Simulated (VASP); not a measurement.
An input for the unnamed code (written as the equivalent of a VASP run, and not itself run):

Unnamed-code input:
```yaml
crystal:
  lattice:
    - [2.1063000, -3.6482190, 0.0000000]
    - [2.1063000, 3.6482190, 0.0000000]
    - [0.0000000, 0.0000000, 5.9058000]
  atoms:
    - { symbol: Mn, position: [0.0000000, 0.0000000, 0.5000000], spin: 3.6 }
    - { symbol: Mn, position: [0.0000000, 0.0000000, 0.0000000], spin: 3.6 }
    - { symbol: Sb, position: [0.3333330, 0.6666670, 0.2500000] }
    - { symbol: Sb, position: [0.6666670, 0.3333330, 0.7500000] }
kpoints:
  mp_grid: { grid: [8, 8, 5] }
hamiltonian:
  xc: pbe
  pseudopotentials: { kind: paw }
magnetization: { spin_polarized: true }
scf:
  occupations: { method: methfessel_paxton, width: 0.1 }
  max_iter: 100
output: { forces: true, stress: true, eigenvalues: true }
```

Question: Translate this input to VASP (INCAR, KPOINTS, POSCAR, choice of POTCAR).

Answer: This is not unique; one that fits is 
INCAR:
```
SYSTEM  =  MnSb
PREC  =  Accurate; ENCUT  =  500; LREAL  =  F
LASPH  =  T
EDIFF  =  1E-6; NELM  =  100; ALGO  =  Normal
LMAXMIX  =  4
ISMEAR  =  1; SIGMA  =  0.1
GGA  =  PE
MAGMOM  =  3.6 3.6 0.0 0.0
ISPIN  =  2
ISIF  =  2
LWAVE  =  F; LCHARG  =  F; LORBIT  =  10
```

File POSCAR:
```
MnSb
1
    2.1063000000    -3.6482190000     0.0000000000
    2.1063000000     3.6482190000     0.0000000000
    0.0000000000     0.0000000000     5.9058000000
Mn Sb
2 2
Direct
  0.0000000000   0.0000000000   0.5000000000
  0.0000000000   0.0000000000   0.0000000000
  0.3333330000   0.6666670000   0.2500000000
  0.6666670000   0.3333330000   0.7500000000
```

**KPOINTS**
```
Automatic
0
gamma
 8 8 5
```

POTCAR, in this order: Mn_pv Sb (PBE.64 set). Program: vasp_std.

The two are equivalent in intent, not identical: each code has its own PAW files, so the cut-off isn't converted (ENCUT is set for VASP's; basis.ecutwfc is left out, and the unnamed code then takes the one that its files recommend); the unnamed code stops its SCF on the density residual and VASP on the energy change (EDIFF).

The compound is MnSb in the NiAs type structure. The cell was not relaxed at this level. The run is one of a series of settings (ENCUT = 500 against the base run), some of them coarse on purpose.
